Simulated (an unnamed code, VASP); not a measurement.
# BAs: VASP beside the unnamed code, part 2 of 2

Aim: how closely do two programs agree when they are given the same cell, functional and k mesh? The cell is generated by rule, not measured, and may not be a known phase. The cell is taken from a series of runs on this material, whose earlier steps may have relaxed, scaled, displaced or heated it; both programs get it as it stands.

VASP 6.6.1 and the unnamed code.

So far: Starting point; the unnamed code: zone-centre phonons, PBE.

### Step 3. VASP: zone-centre phonons, PBE

Level of this step: PBE; plane waves and PAW (B, As); invented cell (VASP).

The same cell, functional, mesh and smearing now go to VASP, with its own data sets.

Lines of VASP's logs that name or quote its potential files are left out.

Contents of INCAR:

```
SYSTEM = BAs
PREC = Accurate
ENCUT = 500
EDIFF = 1E-08
NELM = 120
ISMEAR = 1
SIGMA = 0.2
LREAL = .FALSE.
ALGO = Normal
GGA = PE
NBANDS = 14
LORBIT = 11
LWAVE = .FALSE.
LCHARG = .FALSE.
ISIF = 2
IBRION = 8
LASPH = .TRUE.
GGA_COMPAT = .FALSE.
KPAR = 2
```

Contents of POSCAR:

```
BAs
1.0
    3.2668255796      0.0000000000      0.0000000000
   -1.6334127898      2.8291539417      0.0000000000
    0.0000000000      0.0000000000      5.4348732879
B As
2 2
Direct
    0.0000000000      0.0000000000      0.0000000000
    0.0000000000      0.0000000000      0.5000000000
    0.3333333333      0.6666666667      0.2500000000
    0.6666666667      0.3333333333      0.7500000000
```

Contents of KPOINTS:

```
Automatic mesh
0
Gamma
15 15 8
0 0 0
```

Potentials, in the order of the species: B and As (PBE family, release 64).

Run with:

```console
> mpirun -np 2 vasp_std
```

Numbers of over 12 decimals in the logs are rounded to 6 here.

Output:

```text
[banner, memory and clock lines left out]
running    2 mpi-ranks, on    1 nodes
 distrk:  each k-point on    1 cores,    2 groups
 distr:  one band on    1 cores,    1 groups

 POSCAR found type information on POSCAR B As
 POSCAR found :  2 types and       4 ions
 LDA part: xc-table for (Slater+PW92), standard interpolation
 POSCAR, INCAR and KPOINTS ok, starting setup
 FFT: planning ... GRIDC
 FFT: planning ... GRID_SOFT
 FFT: planning ... GRID
 WAVECAR not read
 entering main loop
       N       E                     dE             d eps       ncg     rms          rms(c)
DAV:   1     0.382350305720E+02    0.38235E+02   -0.67989E+03  3780   0.989E+02
DAV:   2    -0.167842048887E+02   -0.55019E+02   -0.50234E+02  5128   0.152E+02
DAV:   3    -0.192676855750E+02   -0.24835E+01   -0.24349E+01  4914   0.317E+01
DAV:   4    -0.192857907589E+02   -0.18105E-01   -0.18090E-01  4406   0.273E+00
DAV:   5    -0.192859518237E+02   -0.16106E-03   -0.16097E-03  4866   0.221E-01    0.512E+00
DAV:   6    -0.188726894398E+02    0.41326E+00   -0.73606E-01  4248   0.489E+00    0.263E+00
DAV:   7    -0.188599575716E+02    0.12732E-01   -0.12025E-01  5002   0.203E+00    0.108E+00
DAV:   8    -0.188577431573E+02    0.22144E-02   -0.80954E-03  4500   0.635E-01    0.150E-01
DAV:   9    -0.188576526092E+02    0.90548E-04   -0.85357E-04  4444   0.195E-01    0.470E-02
DAV:  10    -0.188576840666E+02   -0.31457E-04   -0.90007E-05  4770   0.662E-02    0.912E-03
DAV:  11    -0.188576831103E+02    0.95634E-06   -0.61510E-06  4580   0.162E-02    0.186E-03
DAV:  12    -0.188576829348E+02    0.17548E-06   -0.63680E-07  4638   0.543E-03    0.833E-04
DAV:  13    -0.188576829930E+02   -0.58246E-07   -0.60861E-09  3390   0.546E-04    0.505E-04
DAV:  14    -0.188576830578E+02   -0.64754E-07   -0.31741E-09  2388   0.386E-04    0.135E-04
DAV:  15    -0.188576830736E+02   -0.15838E-07   -0.11985E-09  2262   0.199E-04    0.255E-05
DAV:  16    -0.188576830838E+02   -0.10212E-07   -0.13955E-10  2118   0.728E-05    0.282E-05
DAV:  17    -0.188576830809E+02    0.29299E-08   -0.21548E-11  2148   0.292E-05
   1 F= -.18857683E+02 E0= -.18858045E+02  d E =0.108638E-02
 Linear response reoptimize wavefunctions to high precision
DAV:   1    -0.188576830795E+02    0.13772E-08   -0.28752E-12  2226   0.122E-05
DAV:   2    -0.188576830796E+02   -0.23988E-10   -0.36813E-13  2118   0.398E-06
 Linear response DOF=           4
 Linear response progress:
  Degree of freedom:   1/  4
       N       E                     dE             d eps       ncg     rms          rms(c)
RMM:   1    -0.381152968224E-01   -0.38115E-01   -0.41454E-04 31299   0.104E+00
RMM:   2    -0.364612478839E-01    0.16540E-02   -0.13939E-03 22075   0.217E-01    0.836E-02
RMM:   3    -0.366419898072E-01   -0.18074E-03   -0.15688E-04 22656   0.641E-02    0.431E-02
RMM:   4    -0.369659943856E-01   -0.32400E-03   -0.10157E-04 22159   0.519E-02    0.960E-03
RMM:   5    -0.369666683308E-01   -0.67395E-06   -0.14871E-06 23724   0.889E-03    0.100E-03
RMM:   6    -0.369668141596E-01   -0.14583E-06   -0.89377E-09 23708   0.105E-03    0.326E-04
RMM:   7    -0.369662346668E-01    0.57949E-06    0.71996E-08 24438   0.353E-04    0.798E-05
RMM:   8    -0.369664332560E-01   -0.19859E-06    0.70203E-08 24667   0.637E-05    0.430E-05
RMM:   9    -0.369666085986E-01   -0.17534E-06    0.10979E-08 24393   0.468E-05    0.406E-06
RMM:  10    -0.369665898115E-01    0.18787E-07    0.61823E-09 24896   0.782E-06    0.184E-06
RMM:  11    -0.369665946451E-01   -0.48336E-08   -0.16940E-09 21222   0.412E-06    0.290E-07
 first order change of Fermi-energy   0.34488E-04
 force on displaced ion       1 direction 1 :  -0.012   0.000   0.000
 Linear response progress:
  Degree of freedom:   2/  4
       N       E                     dE             d eps       ncg     rms          rms(c)
RMM:   1    -0.438421768009E-01   -0.43842E-01    0.22899E-02 12773   0.117E+00
RMM:   2    -0.405524559649E-01    0.32897E-02   -0.19109E-03  8590   0.296E-01    0.873E-02
RMM:   3    -0.407005089934E-01   -0.14805E-03   -0.15260E-04  8854   0.644E-02    0.446E-02
RMM:   4    -0.408553779800E-01   -0.15487E-03   -0.48945E-05  8805   0.344E-02    0.158E-02
RMM:   5    -0.409190637991E-01   -0.63686E-04   -0.86660E-06  9018   0.126E-02    0.451E-03
RMM:   6    -0.409101824200E-01    0.88814E-05   -0.43611E-07  8903   0.439E-03    0.556E-04
RMM:   7    -0.409099685948E-01    0.21383E-06    0.30292E-08  9433   0.523E-04    0.207E-04
RMM:   8    -0.409097855657E-01    0.18303E-06    0.34412E-08  9270   0.185E-04    0.475E-05
RMM:   9    -0.409098492158E-01   -0.63650E-07    0.27748E-08  9580   0.440E-05    0.199E-05
RMM:  10    -0.409099696218E-01   -0.12041E-06    0.13457E-08  9187   0.333E-05    0.313E-06
RMM:  11    -0.409099664978E-01    0.31241E-08   -0.16653E-08  9198   0.554E-06    0.163E-06
 first order change of Fermi-energy   0.30650E-03
 force on displaced ion       1 direction 3 :   0.000  -0.000  -0.167
 Linear response progress:
  Degree of freedom:   3/  4
       N       E                     dE             d eps       ncg     rms          rms(c)
RMM:   1    -0.357295649343E-01   -0.35730E-01    0.32532E-02 39331   0.105E+00
RMM:   2    -0.347455492108E-01    0.98402E-03   -0.16770E-03 26072   0.223E-01    0.788E-02
RMM:   3    -0.346891643973E-01    0.56385E-04   -0.89058E-05 27053   0.343E-02    0.457E-02
RMM:   4    -0.347583915077E-01   -0.69227E-04   -0.54501E-05 25927   0.296E-02    0.534E-03
RMM:   5    -0.347526690310E-01    0.57225E-05    0.42811E-06 27621   0.588E-03    0.932E-04
RMM:   6    -0.347526873643E-01   -0.18333E-07    0.11756E-06 28202   0.727E-04    0.425E-04
RMM:   7    -0.347536528262E-01   -0.96546E-06    0.50875E-08 27845   0.440E-04    0.411E-05
RMM:   8    -0.347535018857E-01    0.15094E-06    0.60651E-09 29014   0.585E-05    0.180E-05
RMM:   9    -0.347533263405E-01    0.17555E-06   -0.40488E-10 28477   0.295E-05    0.291E-06
RMM:  10    -0.347533405650E-01   -0.14224E-07    0.24721E-10 28167   0.692E-06    0.124E-06
RMM:  11    -0.347533306144E-01    0.99506E-08    0.18848E-08 24347   0.402E-06    0.207E-07
 first order change of Fermi-energy  -0.34250E-04
 force on displaced ion       3 direction 1 :  -2.754   0.013   0.000
 Linear response progress:
  Degree of freedom:   4/  4
       N       E                     dE             d eps       ncg     rms          rms(c)
RMM:   1    -0.583445200939E-01   -0.58345E-01    0.86488E-02 12982   0.137E+00
RMM:   2    -0.553600862175E-01    0.29844E-02   -0.26956E-03  8777   0.305E-01    0.905E-02
RMM:   3    -0.550510695951E-01    0.30902E-03    0.12488E-04  8616   0.844E-02    0.383E-02
RMM:   4    -0.550130947436E-01    0.37975E-04    0.54880E-05  8940   0.235E-02    0.239E-02
RMM:   5    -0.549762325484E-01    0.36862E-04    0.86703E-05  8795   0.226E-02    0.509E-03
RMM:   6    -0.549982508888E-01   -0.22018E-04   -0.24495E-06  9325   0.525E-03    0.713E-04
RMM:   7    -0.549993513092E-01   -0.11004E-05   -0.41338E-06  9213   0.924E-04    0.268E-04
RMM:   8    -0.550003716760E-01   -0.10204E-05   -0.30533E-07  9471   0.352E-04    0.405E-05
RMM:   9    -0.550002748886E-01    0.96787E-07   -0.62931E-08  9691   0.610E-05    0.163E-05
RMM:  10    -0.550002953759E-01   -0.20487E-07   -0.17003E-07  9519   0.310E-05    0.301E-06
RMM:  11    -0.550002990404E-01   -0.36645E-08   -0.24258E-08  9264   0.600E-06    0.942E-07
 first order change of Fermi-energy  -0.27924E-03
 force on displaced ion       3 direction 3 :   0.000  -0.000  -4.879
 Linear response finished
```

From OUTCAR (step 3):

```text
ion  position               nearest neighbor table
   1  0.000  0.000  0.000-   3 2.32   4 2.32   4 2.32   3 2.32   4 2.32   3 2.32
   2  0.000  0.000  0.500-   3 2.32   4 2.32   4 2.32   3 2.32   4 2.32   3 2.32
   3  0.333  0.667  0.250-   1 2.32   2 2.32   1 2.32   2 2.32   1 2.32   2 2.32
   4  0.667  0.333  0.750-   1 2.32   2 2.32   1 2.32   2 2.32   1 2.32   2 2.32

  LATTYP: Found a hexagonal cell.
 ALAT       =     3.2668255796
 C/A-ratio  =     1.6636557892

 Subroutine GETGRP returns: Found 24 space group operations
 (whereof 12 operations were pure point group operations)

The static configuration has the point symmetry D_3d.
 The point group associated with its full space group is D_6h.

 Found    135 irreducible k-points:

   k-points           NKPTS =    135   k-points in BZ     NKDIM =    135   number of bands    NBANDS=     14

   dimension x,y,z NGX =    24 NGY =   24 NGZ =   40
   dimension x,y,z NGXF=    48 NGYF=   48 NGZF=   80

   ENCUT  =  500.0 eV  36.75 Ry    6.06 a.u.   5.96  5.96  9.91*2*pi/ulx,y,z

   NELECT =      16.0000    total number of electrons

 k-points in reciprocal lattice and weights: Automatic mesh
   0.00000000  0.00000000  0.00000000       0.001
   0.06666667 -0.00000000  0.00000000       0.003
   0.13333333 -0.00000000  0.00000000       0.003
   0.20000000  0.00000000  0.00000000       0.003
   0.26666667 -0.00000000  0.00000000       0.003
   0.33333333 -0.00000000  0.00000000       0.003
   0.40000000  0.00000000  0.00000000       0.003
   0.46666667  0.00000000  0.00000000       0.003
   0.06666667  0.06666667  0.00000000       0.003
[...]
0.33333333  0.26666667  0.50000000       0.007
   0.33333333  0.33333333  0.50000000       0.001

 average (electrostatic) potential at core
       1 -26.5863       2 -26.5863       3 -48.0891       4 -48.0891

  Total        0.0975345      0.0975345      0.1027557      0.0000000      0.0000000      0.0000000
  in kB        3.1109777      3.1109777      3.2775150      0.0000000      0.0000000      0.0000000
  external PRESSURE =       3.1664901 kB  Pullay stress =       0.0000000 kB

  energy-cutoff  :      500.00
  volume of cell :       50.23
      direct lattice vectors                 reciprocal lattice vectors
     3.266825580  0.000000000  0.000000000     0.306107558  0.176731281  0.000000000
    -1.633412790  2.829153942  0.000000000     0.000000000  0.353462562  0.000000000
     0.000000000  0.000000000  5.434873288     0.000000000  0.000000000  0.183996930

 POSITION                                       TOTAL-FORCE (eV/Angst)
 -----------------------------------------------------------------------------------
      0.00000      0.00000      0.00000         0.000000      0.000000     -0.000000
      0.00000      0.00000      2.71744         0.000000      0.000000     -0.000000
     -0.00000      1.88610      1.35872        -0.000000      0.000000      0.000000
      1.63341      0.94305      4.07615         0.000000     -0.000000      0.000000
 -----------------------------------------------------------------------------------
    total drift:                               -0.000000      0.000000      0.000000

 Eigenvectors and eigenvalues of the dynamical matrix
 ----------------------------------------------------

   1 f  =    8.153224 THz    51.228218 2PiTHz  271.962281 cm-1    33.719010 meV
             X         Y         Z           dx          dy          dz
      0.000000  0.000000  0.000000     0.000000   -0.000000    0.707107
      0.000000  0.000000  2.717437     0.000000   -0.000000   -0.707107
     -0.000000  1.886103  1.358718     0.000000    0.000000   -0.000000
      1.633413  0.943051  4.076155    -0.000000    0.000000   -0.000000

   2 f  =    6.651669 THz    41.793667 2PiTHz  221.875784 cm-1    27.509079 meV
             X         Y         Z           dx          dy          dz
      0.000000  0.000000  0.000000    -0.000006   -0.660367    0.000000
      0.000000  0.000000  2.717437    -0.000006   -0.660367    0.000000
     -0.000000  1.886103  1.358718     0.000002    0.252815   -0.000000
      1.633413  0.943051  4.076155     0.000002    0.252815    0.000000

   3 f  =    6.651669 THz    41.793667 2PiTHz  221.875784 cm-1    27.509079 meV
             X         Y         Z           dx          dy          dz
      0.000000  0.000000  0.000000     0.660367   -0.000006   -0.000000
      0.000000  0.000000  2.717437     0.660367   -0.000006    0.000000
     -0.000000  1.886103  1.358718    -0.252815    0.000002    0.000000
      1.633413  0.943051  4.076155    -0.252815    0.000002    0.000000

   4 f  =    6.350348 THz    39.900414 2PiTHz  211.824811 cm-1    26.262918 meV
             X         Y         Z           dx          dy          dz
      0.000000  0.000000  0.000000    -0.000000    0.000000    0.000000
      0.000000  0.000000  2.717437    -0.000000    0.000000   -0.000000
     -0.000000  1.886103  1.358718     0.000000   -0.000000   -0.707107
      1.633413  0.943051  4.076155    -0.000000   -0.000000    0.707107

   5 f  =    3.508860 THz    22.046820 2PiTHz  117.042982 cm-1    14.511474 meV
             X         Y         Z           dx          dy          dz
      0.000000  0.000000  0.000000     0.000000    0.000000    0.000000
      0.000000  0.000000  2.717437    -0.000000    0.000000    0.000000
     -0.000000  1.886103  1.358718     0.000033    0.707107    0.000000
      1.633413  0.943051  4.076155    -0.000033   -0.707107    0.000000

   6 f  =    3.508860 THz    22.046820 2PiTHz  117.042982 cm-1    14.511474 meV
             X         Y         Z           dx          dy          dz
      0.000000  0.000000  0.000000    -0.000000   -0.000000    0.000000
      0.000000  0.000000  2.717437     0.000000   -0.000000   -0.000000
     -0.000000  1.886103  1.358718    -0.707107    0.000033    0.000000
      1.633413  0.943051  4.076155     0.707107   -0.000033    0.000000

   7 f  =    0.000949 THz     0.005962 2PiTHz    0.031652 cm-1     0.003924 meV
             X         Y         Z           dx          dy          dz
      0.000000  0.000000  0.000000     0.000000   -0.000000    0.251022
      0.000000  0.000000  2.717437     0.000000   -0.000000    0.251022
     -0.000000  1.886103  1.358718     0.000000   -0.000000    0.661051
      1.633413  0.943051  4.076155     0.000000   -0.000000    0.661051

   8 f/i=    0.017286 THz     0.108613 2PiTHz    0.576608 cm-1     0.071490 meV
             X         Y         Z           dx          dy          dz
      0.000000  0.000000  0.000000    -0.245403   -0.060769    0.000000
      0.000000  0.000000  2.717437    -0.245403   -0.060769    0.000000
     -0.000000  1.886103  1.358718    -0.641006   -0.158733    0.000000
      1.633413  0.943051  4.076155    -0.641006   -0.158733    0.000000

   9 f/i=    0.017286 THz     0.108613 2PiTHz    0.576608 cm-1     0.071490 meV
             X         Y         Z           dx          dy          dz
      0.000000  0.000000  0.000000    -0.060769    0.245403    0.000000
      0.000000  0.000000  2.717437    -0.060769    0.245403    0.000000
     -0.000000  1.886103  1.358718    -0.158733    0.641006    0.000000
      1.633413  0.943051  4.076155    -0.158733    0.641006    0.000000

  10 f/i=    6.167205 THz    38.749693 2PiTHz  205.715822 cm-1    25.505500 meV
             X         Y         Z           dx          dy          dz
      0.000000  0.000000  0.000000     0.707107    0.000002   -0.000000
      0.000000  0.000000  2.717437    -0.707107   -0.000002   -0.000000
     -0.000000  1.886103  1.358718     0.000000    0.000000   -0.000000
      1.633413  0.943051  4.076155    -0.000000   -0.000000   -0.000000

  11 f/i=    6.167205 THz    38.749693 2PiTHz  205.715822 cm-1    25.505500 meV
             X         Y         Z           dx          dy          dz
      0.000000  0.000000  0.000000     0.000002   -0.707107    0.000000
      0.000000  0.000000  2.717437    -0.000002    0.707107   -0.000000
     -0.000000  1.886103  1.358718    -0.000000    0.000000    0.000000
      1.633413  0.943051  4.076155     0.000000    0.000000    0.000000

  12 f/i=    8.210124 THz    51.585729 2PiTHz  273.860252 cm-1    33.954328 meV
             X         Y         Z           dx          dy          dz
      0.000000  0.000000  0.000000    -0.000000    0.000000    0.661051
      0.000000  0.000000  2.717437    -0.000000    0.000000    0.661051
     -0.000000  1.886103  1.358718    -0.000000    0.000000   -0.251022
      1.633413  0.943051  4.076155    -0.000000    0.000000   -0.251022

 ELASTIC MODULI CONTR FROM IONIC RELAXATION (kBar)
 Direction    XX          YY          ZZ          XY          YZ          ZX
 --------------------------------------------------------------------------------
 XX        -163.5765    163.5765      0.0000      0.0000      0.0000      0.0000
 YY         163.5765   -163.5765      0.0000     -0.0000      0.0000      0.0000
 ZZ           0.0000      0.0000      0.0000      0.0000      0.0000      0.0000
 XY           0.0000     -0.0000      0.0000   -163.5765      0.0000      0.0000
 YZ           0.0000      0.0000      0.0000      0.0000      0.0000      0.0000
 ZX           0.0000      0.0000      0.0000      0.0000      0.0000      0.0000
 --------------------------------------------------------------------------------
```

### Step 4. Comparison

Known differences besides the potentials themselves: the data sets hold 36 valence electrons in the unnamed code (on its PAW soft_1 files) and 16 in VASP; the cutoff is 420 eV in the unnamed code and 500 eV in VASP. Total energies have different zeros and are not compared.

Compared:

```tsv
quantity	unnamed code	VASP	difference
optical mode 1 (imaginary, printed as negative) (cm⁻¹)	-277.3	-273.9	-3.5
optical mode 2 to 3 (imaginary, printed as negative) (cm⁻¹)	-211.7	-205.7	-6.0
optical mode 4 to 5 (cm⁻¹)	115.6	117.0	-1.26 %
optical mode 6 (cm⁻¹)	209.7	211.8	-1.01 %
optical mode 7 to 8 (cm⁻¹)	211.6	221.9	-4.65 %
optical mode 9 (cm⁻¹)	264.9	272.0	-2.59 %
```

Modes are paired by rising frequency, not by their patterns, so a pair may set unlike modes beside each other; they are those without the splitting of longitudinal modes.

### Step 5. What came out

| Item | Value |
| --- | --- |
| r.m.s. difference of the optical zone-centre modes, each program's sorted by frequency (zone-centre phonons, PBE) | 6.3 cm⁻¹ |
| difference in optical mode 7 to 8 (zone-centre phonons, PBE) | -4.7 % |

In words: The r.m.s. difference of the optical zone-centre modes, each program's sorted by frequency is 6.3 cm⁻¹ (zone-centre phonons, PBE). The data sets hold unlike numbers of valence electrons (36 in the unnamed code and 16 in VASP), so part of the differences may come from the potentials. Among the rows given in per cent, the largest difference of the zone-centre phonons, PBE pair is in optical mode 7 to 8, -4.7 %. How closely two codes agree says nothing of how well the functional describes the real material.

[Lines on the potential files, build, host, timing and source positions are cut from VASP's logs without a mark.]

[Logs are printed without paths, hosts, clocks, repeated set-up lines and the standing remarks that a program may print on its own settings, such as how far it seeks lower states.]

[Hosts, paths, dates, database ids (printed as entryN), source tags and the programs' standing remarks are cut or masked in the printed files.]

[VASP runs that did not converge can be left out without a line of their own.]
